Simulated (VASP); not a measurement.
OSZICAR of a VASP run on TiS2 (1T layered):

**OSZICAR**
```
       N       E                     dE             d eps       ncg     rms          rms(c)
DAV:   1     0.219065263278E+03    0.21907E+03   -0.11984E+04   896   0.149E+03
DAV:   2     0.516893246016E+01   -0.21390E+03   -0.21175E+03  1024   0.379E+02
DAV:   3    -0.167360905954E+02   -0.21905E+02   -0.20983E+02  1432   0.110E+02
DAV:   4    -0.173076873373E+02   -0.57160E+00   -0.57136E+00  1144   0.188E+01
DAV:   5    -0.173328973407E+02   -0.25210E-01   -0.25209E-01  1440   0.329E+00    0.142E+01
DAV:   6    -0.145659542558E+02    0.27669E+01   -0.51615E+01  1304   0.536E+01    0.133E+01
DAV:   7    -0.135306805225E+02    0.10353E+01   -0.32962E+01  1312   0.398E+01    0.641E+00
DAV:   8    -0.131366887949E+02    0.39399E+00   -0.43749E+00  1248   0.159E+01    0.321E+00
DAV:   9    -0.131523372963E+02   -0.15649E-01   -0.12337E-01  1008   0.316E+00    0.148E+00
DAV:  10    -0.131278047208E+02    0.24533E-01   -0.26214E-01  1296   0.365E+00    0.503E-01
DAV:  11    -0.131284922167E+02   -0.68750E-03   -0.26573E-02  1152   0.129E+00    0.253E-01
DAV:  12    -0.131279122805E+02    0.57994E-03   -0.33293E-03  1208   0.455E-01    0.671E-02
DAV:  13    -0.131279389779E+02   -0.26697E-04   -0.19255E-04  1032   0.138E-01    0.427E-02
DAV:  14    -0.131279170367E+02    0.21941E-04   -0.15102E-04  1432   0.881E-02    0.666E-03
DAV:  15    -0.131279177632E+02   -0.72652E-06   -0.30305E-06   976   0.149E-02    0.501E-03
DAV:  16    -0.131279185634E+02   -0.80017E-06   -0.76372E-07  1192   0.879E-03    0.222E-03
DAV:  17    -0.131279187037E+02   -0.14027E-06   -0.41738E-07   832   0.546E-03    0.705E-04
DAV:  18    -0.131279187788E+02   -0.75145E-07   -0.29904E-08   576   0.147E-03
   1 F= -.13127919E+02 E0= -.13127895E+02  d E =-.131279E+02
       N       E                     dE             d eps       ncg     rms          rms(c)
DAV:   1    -0.131498681626E+02   -0.21949E-01   -0.25148E+00   896   0.860E+00    0.779E-01
DAV:   2    -0.131584083451E+02   -0.85402E-02   -0.12885E-01   984   0.263E+00    0.550E-01
DAV:   3    -0.131570069366E+02    0.14014E-02   -0.18597E-02  1312   0.113E+00    0.262E-01
DAV:   4    -0.131565522776E+02    0.45466E-03   -0.26801E-03  1176   0.341E-01    0.204E-01
DAV:   5    -0.131564600294E+02    0.92248E-04   -0.11122E-03  1024   0.242E-01    0.550E-02
DAV:   6    -0.131564633007E+02   -0.32714E-05   -0.15599E-04   984   0.946E-02    0.364E-02
DAV:   7    -0.131564633775E+02   -0.76723E-07   -0.75822E-06  1288   0.284E-02    0.231E-02
DAV:   8    -0.131564633811E+02   -0.36466E-08   -0.28838E-06   928   0.120E-02    0.142E-02
DAV:   9    -0.131564637148E+02   -0.33369E-06   -0.88646E-07  1000   0.718E-03    0.503E-03
DAV:  10    -0.131564636557E+02    0.59062E-07   -0.56140E-08   536   0.219E-03
   2 F= -.13156464E+02 E0= -.13156327E+02  d E =-.285449E-01
       N       E                     dE             d eps       ncg     rms          rms(c)
DAV:   1    -0.131587161116E+02   -0.22524E-02   -0.12540E+00   896   0.607E+00    0.575E-01
DAV:   2    -0.131631589437E+02   -0.44428E-02   -0.63464E-02   984   0.183E+00    0.391E-01
DAV:   3    -0.131624518956E+02    0.70705E-03   -0.10312E-02  1312   0.816E-01    0.181E-01
DAV:   4    -0.131621836416E+02    0.26825E-03   -0.15700E-03  1192   0.262E-01    0.142E-01
DAV:   5    -0.131621323382E+02    0.51303E-04   -0.60328E-04  1000   0.173E-01    0.403E-02
DAV:   6    -0.131621334152E+02   -0.10770E-05   -0.86904E-05   952   0.695E-02    0.248E-02
DAV:   7    -0.131621334825E+02   -0.67292E-07   -0.44242E-06  1296   0.222E-02    0.160E-02
DAV:   8    -0.131621335531E+02   -0.70596E-07   -0.11848E-06   936   0.839E-03    0.986E-03
DAV:   9    -0.131621337182E+02   -0.16509E-06   -0.42536E-07   944   0.473E-03    0.360E-03
DAV:  10    -0.131621336974E+02    0.20760E-07   -0.27998E-08   496   0.147E-03
   3 F= -.13162134E+02 E0= -.13161844E+02  d E =-.342149E-01
       N       E                     dE             d eps       ncg     rms          rms(c)
DAV:   1    -0.131816251648E+02   -0.19491E-01   -0.87308E-01   896   0.108E+01    0.909E-01
DAV:   2    -0.131772696261E+02    0.43555E-02   -0.17848E-01  1000   0.311E+00    0.851E-01
DAV:   3    -0.131694909660E+02    0.77787E-02   -0.83405E-02  1216   0.215E+00    0.344E-01
DAV:   4    -0.131670895704E+02    0.24014E-02   -0.12678E-02  1104   0.763E-01    0.129E-01
DAV:   5    -0.131670145554E+02    0.75015E-04   -0.81137E-04  1024   0.237E-01    0.557E-02
DAV:   6    -0.131670128154E+02    0.17399E-05   -0.10467E-04  1160   0.828E-02    0.206E-02
DAV:   7    -0.131670131941E+02   -0.37863E-06   -0.20855E-05  1056   0.361E-02    0.105E-02
DAV:   8    -0.131670135759E+02   -0.38185E-06   -0.57541E-06   960   0.172E-02    0.426E-03
DAV:   9    -0.131670135876E+02   -0.11684E-07   -0.60182E-07  1032   0.695E-03
   4 F= -.13167014E+02 E0= -.13166875E+02  d E =-.487989E-02
       N       E                     dE             d eps       ncg     rms          rms(c)
DAV:   1    -0.131774952608E+02   -0.10482E-01   -0.56494E-01   896   0.867E+00    0.728E-01
DAV:   2    -0.131744575036E+02    0.30378E-02   -0.10871E-01  1000   0.244E+00    0.648E-01
DAV:   3    -0.131697784704E+02    0.46790E-02   -0.49848E-02  1232   0.167E+00    0.273E-01
DAV:   4    -0.131682944007E+02    0.14841E-02   -0.77522E-03  1104   0.588E-01    0.100E-01
DAV:   5    -0.131682435524E+02    0.50848E-04   -0.52036E-04  1032   0.186E-01    0.439E-02
DAV:   6    -0.131682435941E+02   -0.41734E-07   -0.63255E-05  1176   0.642E-02    0.166E-02
DAV:   7    -0.131682436589E+02   -0.64725E-07   -0.13637E-05  1080   0.300E-02    0.763E-03
DAV:   8    -0.131682439153E+02   -0.25647E-06   -0.30097E-06   936   0.131E-02    0.351E-03
DAV:   9    -0.131682439190E+02   -0.36657E-08   -0.30798E-07   904   0.496E-03
   5 F= -.13168244E+02 E0= -.13168067E+02  d E =-.611022E-02
```

**Question.** Which electronic solver shows in the log?

**Answer.** It is blocked Davidson (ALGO = Normal, or the opening steps of other solvers). The INCAR had ALGO = Normal.

**Question.** Can the final energy be trusted as converged?

**Answer.** Self-consistency was reached. It stopped with EDIFF = 1E-7, NELM = 100, NSW = 30 and EDIFFG = -0.01 after 5 ionic steps (vdW-DF2, plane waves, VASP's PBE PAW potentials (set 64)).

The compound is TiS2 in the 1T layered structure. This cell is one point of a volume scan, at 0.94 of the reference volume. Symmetry was kept, so distortions that lower it aren't found.
